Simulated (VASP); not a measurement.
# Si (a cell with a defect) in VASP: further runs

Si (a cell with a defect) is run at these levels: PBE+D3(BJ); tasks: single point.

All numbers are computed with VASP 6.6.1; they aren't measurements. Logs are shortened: lines on timing, memory, paths and dates and some standing lists are left out, and cuts for length are marked.

## 1. The cell of the first run

The cell holds a defect, 63 atoms: a = 10.860 Å, b = 10.860 Å, c = 10.860 Å, α = 90.00°, β = 90.00°, γ = 90.00°.

## 2. Single point, PBE+D3(BJ), collinear spin

INCAR reads:

```
SYSTEM = Si
PREC = Accurate ; ENCUT = 520
EDIFF = 1E-6 ; ISMEAR = 0
SIGMA = 0.05 ; LREAL = Auto
LASPH = .TRUE. ; NELM = 150
ALGO = Normal ; ISIF = 2
LWAVE = .FALSE. ; LCHARG = .FALSE.
ISPIN = 2 ; MAGMOM = 0 0 0 0 0 0 0 0 0 0 0.16 0 0 0 0 0 0 0 0 0 0 0 0 0 0 0 0 0 0.16 0 0 0 0 0 0 0 0 0 0 0 0 0 0 0 0 0 0 0 0 0 0 0 0 0 0 0 0 0 0.16 0.16 0 0 0
LORBIT = 11 ; GGA = PE
IVDW = 12 ; NBANDS = 167
NELECT = 253.0
```

KPOINTS reads:

```
Automatic mesh
0
G
  1 1 1
  0 0 0
```

POSCAR reads:

```
Si
1.0
   10.8600000000      0.0000000000      0.0000000000
    0.0000000000     10.8600000000      0.0000000000
    0.0000000000      0.0000000000     10.8600000000
Si
63
Direct
    0.4996260589      0.0002714549     -0.0008637201
    0.6245077348      0.1258973297      0.1243737569
    0.7491397790      0.2513394107     -0.0008928177
    0.8747975138      0.3762160221      0.1239604052
    0.7499535912      0.0005115101      0.2496655617
    0.8749651934      0.1257922652      0.3744520258
    0.0009784530     -0.0003469613     -0.0009618785
    0.1253753223      0.1253919890      0.1242506446
    0.2503110497      0.2512477901     -0.0007156538
    0.3754548803      0.3786599448      0.1215572744
    0.4921336096      0.5086172192     -0.0085632597
    0.6220069982      0.6248596685      0.1218261510
    0.7492037753      0.7500726519     -0.0006351750
    0.8751005525      0.8751447514      0.1240935543
    0.2507097606     -0.0002951197      0.2485711786
    0.3750647330      0.1256267035      0.3745244015
    0.4993264273      0.2518630755      0.2486310313
    0.6246876611      0.3761290976      0.3744165746
    0.7491398711      0.5012541436      0.2486863720
    0.8749449355      0.6256430939      0.3747762431
    0.4993619705     -0.0004250460      0.5005315838
    0.6244953959      0.1251427256      0.6252090239
    0.7498332413      0.2504513812      0.4997208103
    0.8750488950      0.3760749540      0.6250000921
    0.7492116022     -0.0004586556      0.7502329650
    0.8751116022      0.1255874770      0.8746134438
    0.0005790976      0.5012389503     -0.0009455801
    0.1275034070      0.6261622468      0.1221296501
    0.2571446593      0.7432124309     -0.0073159300
    0.3745955801      0.8729717311      0.1217011971
    0.0000641805      0.2509163904      0.2495191529
    0.1255366483      0.3760697053      0.3750204420
    0.2503682320      0.5009735727      0.2490314917
    0.3749351750      0.6257856354      0.3745182320
    0.4997254144      0.7503134438      0.2489224678
    0.6246709024      0.8750283610      0.3750263352
    0.0000081031      0.0007893186      0.4994492634
    0.1252428177      0.1259263352      0.6251772560
    0.2506272560      0.2513505525      0.5005748619
    0.3745661142      0.3783925414      0.6271218232
    0.4996082873      0.5011335175      0.5000627993
    0.6219700737      0.6260906998      0.6276887661
    0.7489277164      0.7497862799      0.5008568140
    0.8748492634      0.8752319521      0.6248379374
    0.2502274401      0.0000447514      0.7500822284
    0.3749496317      0.1258191529      0.8744849908
    0.4997671271      0.2513732965      0.7499360037
    0.6222674954      0.3783535912      0.8754156538
    0.7492852670      0.5008884899      0.7501434622
    0.8748810313      0.6258011050      0.8744922652
    0.0007858195      0.7501774401      0.2488041436
    0.1254947514      0.8752651934      0.3743752302
    0.0009143646      0.5012217311      0.5006558011
    0.1277776243      0.6249297422      0.6276363720
    0.2501686004      0.7501127072      0.5002857274
    0.3752105893      0.8728974217      0.6273433702
    0.0009136280      0.2518639963      0.7503062615
    0.1279267956      0.3786151013      0.8741295580
    0.2578625230      0.5080642726      0.7570244015
    0.4925519337      0.7435820442      0.7570581952
    0.6222725599      0.8729554328      0.8742438306
    0.0006779006      0.7503604972      0.7499370166
    0.1278313996      0.8727480663      0.8753175875
```

Potentials or basis: VASP PAW PBE potentials, release 64 (Si).

Started as:

```bash
> cat potpaw_PBE.64/Si/POTCAR > POTCAR
> mpirun -np 1 vasp_gam > vasp.out
```

OUTCAR:

```text
SYSTEM = Si
   PREC = Accurate
   ENCUT = 520
   EDIFF = 1E-6
   ISMEAR = 0
   LREAL = Auto
   LASPH = .TRUE.
   NELM = 150
   ISIF = 2
   ISPIN = 2
   LORBIT = 11
   GGA = PE
   IVDW = 12
   NELECT = 253.0
 IVDW          = 12

 ion  position               nearest neighbor table
   1  0.500  0.000  0.999-  46 2.35  61 2.35  30 2.35   2 2.36
   2  0.625  0.126  0.124-   3 2.35  17 2.35   1 2.36   5 2.36
   3  0.749  0.251  0.999-   2 2.35   4 2.35  26 2.36  48 2.37
   4  0.875  0.376  0.124-   3 2.35  19 2.35  27 2.36  31 2.36
   5  0.750  0.001  0.250-   6 2.35  14 2.36   2 2.36  36 2.36
   6  0.875  0.126  0.374-  37 2.35  23 2.35   5 2.35  31 2.35
   7  0.001  1.000  0.999-   8 2.35  14 2.35  26 2.36  63 2.37
   8  0.125  0.125  0.124-  15 2.35   7 2.35   9 2.36  31 2.36
   9  0.250  0.251  0.999-  46 2.35  10 2.35  58 2.35   8 2.36
  10  0.375  0.379  0.122-   9 2.35  33 2.35  11 2.37  17 2.37
  11  0.492  0.509  0.991-  48 2.36  12 2.36  10 2.37
  12  0.622  0.625  0.122-  35 2.35  13 2.35  11 2.36  19 2.37
  13  0.749  0.750  0.999-  50 2.35  12 2.35  61 2.35  14 2.36
  14  0.875  0.875  0.124-  51 2.35   7 2.35  13 2.36   5 2.36
  15  0.251  1.000  0.249-   8 2.35  52 2.35  16 2.36  30 2.37
  16  0.375  0.126  0.375-  39 2.36  15 2.36  21 2.36  17 2.36
  17  0.499  0.252  0.249-   2 2.35  18 2.35  16 2.36  10 2.37
[... 39 lines left out ...]
  57  0.001  0.252  0.750-  24 2.35  38 2.35  26 2.36  58 2.37
  58  0.128  0.379  0.874-  27 2.35   9 2.35  59 2.36  57 2.37
  59  0.258  0.508  0.757-  40 2.36  54 2.36  58 2.36
  60  0.493  0.744  0.757-  42 2.36  61 2.36  56 2.36
  61  0.622  0.873  0.874-   1 2.35  13 2.35  60 2.36  25 2.37
  62  0.001  0.750  0.750-  54 2.35  50 2.35  63 2.35  44 2.36
  63  0.128  0.873  0.875-  62 2.35  45 2.35  29 2.36   7 2.37

  LATTYP: Found a simple cubic cell.
 ALAT       =    10.8600000000

  Lattice vectors:

 A1 = (  10.8600000000,   0.0000000000,   0.0000000000)
 A2 = (   0.0000000000,  10.8600000000,   0.0000000000)
 A3 = (   0.0000000000,   0.0000000000,  10.8600000000)

Analysis of symmetry for initial positions (statically):
=====================================================================
 Subroutine PRICEL returns:
 Original cell was already a primitive cell.

 Routine SETGRP: Setting up the symmetry group for a
 simple cubic supercell.

 Subroutine GETGRP returns: Found  1 space group operations
 (whereof  1 operations were pure point group operations)
 out of a pool of 48 trial point group operations.

The static configuration has the point symmetry C_1 .

Analysis of symmetry for dynamics (positions and initial velocities):
=====================================================================
 Subroutine PRICEL returns:
 Original cell was already a primitive cell.

 Routine SETGRP: Setting up the symmetry group for a
 simple cubic supercell.

 Subroutine GETGRP returns: Found  1 space group operations
 (whereof  1 operations were pure point group operations)
 out of a pool of 48 trial point group operations.

The dynamic configuration has the point symmetry C_1 .

Analysis of structural, dynamic, and magnetic symmetry:
=====================================================================
 Subroutine PRICEL returns:
 Original cell was already a primitive cell.

 Routine SETGRP: Setting up the symmetry group for a
 simple cubic supercell.

 Subroutine GETGRP returns: Found  1 space group operations
 (whereof  1 operations were pure point group operations)
 out of a pool of 48 trial point group operations.

The overall configuration has the point symmetry C_1 .

 Subroutine INISYM returns: Found  1 space group operations
 (whereof  1 operations are pure point group operations),
 and found     1 'primitive' translations

----------------------------------------------------------------------------------------

                                     Primitive cell

  volume of cell :    1280.8241

  direct lattice vectors                    reciprocal lattice vectors
[... 43 lines left out ...]
  free energy    TOTEN  =      -325.79491189 eV

  energy without entropy =     -325.79444701  energy(sigma->0) =     -325.79467945

 E-fermi :   6.3001     XC(G=0):  -9.3503

 val. band max:        6.1867502115   @ k =   0.0000   0.0000   0.0000
 cond. band min:       6.4111753713   @ k =   0.0000   0.0000   0.0000
 fundamental gap:      0.2244251598
 Fermi energy:         6.3000770440

 spin component 1

 k-point     1 :       0.0000    0.0000    0.0000
  band No.  band energies     occupation
      1      -6.2269      1.00000
      2      -5.1831      1.00000
      3      -5.1829      1.00000
      4      -5.1586      1.00000
      5      -5.1579      1.00000
      6      -5.1571      1.00000
[... 130 lines left out ...]
    137       6.8995      0.00000
    138       6.9140      0.00000
 Fermi energy:         6.3000770440

 spin component 2

 k-point     1 :       0.0000    0.0000    0.0000
  band No.  band energies     occupation
      1      -6.1948      1.00000
      2      -5.1509      1.00000
      3      -5.1507      1.00000
      4      -5.1282      1.00000
      5      -5.1276      1.00000
      6      -5.1270      1.00000
[... 130 lines left out ...]
    137       6.9454      0.00000
    138       6.9863      0.00000
 [bands above 138 left out]

------------------------ aborting loop because EDIFF is reached ----------------------------------------

 Edisp (eV)  -19.96528

 E6    (eV) :   -11.6884

 E8    (eV) :    -8.2769

  FORCE on cell =-STRESS in cart. coord.  units (eV):
  Direction    XX          YY          ZZ          XY          YZ          ZX
  --------------------------------------------------------------------------------------
  -------------------------------------------------------------------------------------
  Total       5.70305     5.69615     5.69857    -0.03581     0.11813    -0.08036
  in kB       7.13392     7.12529     7.12831    -0.04480     0.14777    -0.10053
  external pressure =        7.13 kB  Pullay stress =        0.00 kB

 VOLUME and BASIS-vectors are now :
 -----------------------------------------------------------------------------
  energy-cutoff  :      520.00
  volume of cell :     1280.82
      direct lattice vectors                 reciprocal lattice vectors
    10.860000000  0.000000000  0.000000000     0.092081031  0.000000000  0.000000000
     0.000000000 10.860000000  0.000000000     0.000000000  0.092081031  0.000000000
     0.000000000  0.000000000 10.860000000     0.000000000  0.000000000  0.092081031

 POSITION                                       TOTAL-FORCE (eV/Angst)
 -----------------------------------------------------------------------------------
      5.42594      0.00295     10.85062         0.003394      0.002697      0.004660
      6.78215      1.36725      1.35070        -0.000765     -0.002992      0.001289
      8.13566      2.72955     10.85030        -0.001413      0.002979      0.003021
      9.50030      4.08571      1.34621         0.001687     -0.006183      0.005906
      8.14450      0.00555      2.71137        -0.000551      0.005475     -0.001355
      9.50212      1.36610      4.06655         0.000822     -0.000134      0.000103
[... 55 lines left out ...]
      0.00736      8.14891      8.14432        -0.006432      0.005817     -0.001416
      1.38825      9.47804      9.50595        -0.008848      0.010235     -0.000094
 -----------------------------------------------------------------------------------
    total drift:                                0.006773      0.003571      0.009880

  FREE ENERGIE OF THE ION-ELECTRON SYSTEM (eV)
  ---------------------------------------------------
  free  energy   TOTEN  =      -345.7601912971 eV

  energy  without entropy=     -345.7597264080  energy(sigma->0) =     -345.75995885

 total charge

# of ion       s       p       d       tot
------------------------------------------
    1        0.740   0.963   0.000   1.703
    2        0.738   0.961   0.000   1.700
    3        0.744   0.950   0.000   1.694
    4        0.738   0.961   0.000   1.700
    5        0.740   0.958   0.000   1.698
    6        0.739   0.961   0.000   1.700
[... 55 lines left out ...]
   62        0.740   0.962   0.000   1.703
   63        0.740   0.951   0.000   1.692
--------------------------------------------------
tot         46.865  59.849   0.000 106.714

 magnetization (x)

# of ion       s       p       d       tot
------------------------------------------
    1        0.001   0.001   0.000   0.002
    2       -0.000   0.004   0.000   0.004
    3        0.002   0.014   0.000   0.016
    4       -0.000   0.004   0.000   0.004
    5        0.000   0.003   0.000   0.003
    6       -0.000  -0.001   0.000  -0.001
[... 55 lines left out ...]
   62        0.001   0.001   0.000   0.002
   63        0.001   0.015   0.000   0.016
--------------------------------------------------
tot          0.238   0.896   0.000   1.134
```

It took 9.2 min on 1 thread of AMD EPYC 7R13 (Zen 3), shared host; peak memory 1.4 GiB.

What came out:

```yaml
Free_energy: -345.7602 eV
Largest_force: 0.021 eV/Å
Net_moment: 3.00 μB per cell
Site_moments: Si +0.00, +0.02, -0.00, +0.01, +0.16 (each value once) μB
Valence_electrons_inside_the_program's_atomic_spheres: Si 1.70, 1.69, 1.65 (each value once)
Dispersion_energy_per_atom: -0.317 eV
```

Forces in eV/Å, atoms in the order of the input:
```
Si   0.003  0.003  0.005
Si  -0.001 -0.003  0.001
Si  -0.001  0.003  0.003
Si   0.002 -0.006  0.006
Si  -0.001  0.005 -0.001
Si   0.001  0.000  0.000
Si  -0.007  0.001 -0.002
Si  -0.002  0.004  0.003
Si  -0.008 -0.005  0.003
Si   0.011 -0.003  0.003
Si   0.003 -0.014  0.015
Si   0.006 -0.001  0.002
Si   0.004  0.010  0.003
Si   0.001  0.008  0.005
Si   0.002  0.000  0.007
Si   0.002  0.000  0.000
Si   0.000 -0.001 -0.001
Si  -0.002 -0.005  0.002
Si   0.003 -0.004  0.000
Si   0.001  0.002 -0.003
Si  -0.009  0.002 -0.001
Si   0.008  0.004 -0.010
Si   0.000  0.006 -0.002
Si   0.001 -0.004 -0.003
Si   0.002  0.005  0.005
Si   0.001  0.001 -0.004
Si  -0.003 -0.008  0.009
Si  -0.005 -0.001  0.006
Si   0.006 -0.004 -0.006
Si  -0.003  0.004  0.010
Si  -0.002 -0.001  0.002
Si  -0.005 -0.003 -0.005
Si  -0.006 -0.002  0.005
Si   0.001 -0.001 -0.001
Si  -0.002  0.008  0.007
Si   0.004  0.007 -0.005
Si   0.000  0.000  0.003
Si  -0.001 -0.002 -0.004
Si  -0.001  0.000  0.002
Si  -0.002 -0.009  0.000
Si   0.005 -0.005 -0.001
Si   0.008 -0.003 -0.010
Si   0.006 -0.001 -0.007
Si   0.004  0.001  0.001
Si   0.003  0.007 -0.002
Si   0.000  0.000  0.000
Si  -0.002 -0.006 -0.003
Si   0.000 -0.004 -0.003
Si   0.005  0.000 -0.009
Si   0.002  0.000 -0.001
Si  -0.007 -0.003  0.006
Si  -0.005  0.007  0.001
Si  -0.002 -0.001 -0.004
Si  -0.005 -0.002 -0.013
Si   0.000  0.008  0.000
Si   0.013  0.008 -0.008
Si  -0.004 -0.008  0.001
Si  -0.003 -0.007 -0.005
Si  -0.004 -0.005  0.003
Si  -0.007 -0.002  0.002
Si   0.008  0.005 -0.006
Si  -0.006  0.006 -0.001
Si  -0.009  0.010  0.000
```

Caveat: the k points lie up to 0.58 Å⁻¹ apart; the cell carries a net charge on a neutralising background, which shifts energy and pressure; the cell is charged against a uniform background, so pressure and absolute levels hang on convention.

(Part 1 of 2 ends here.)
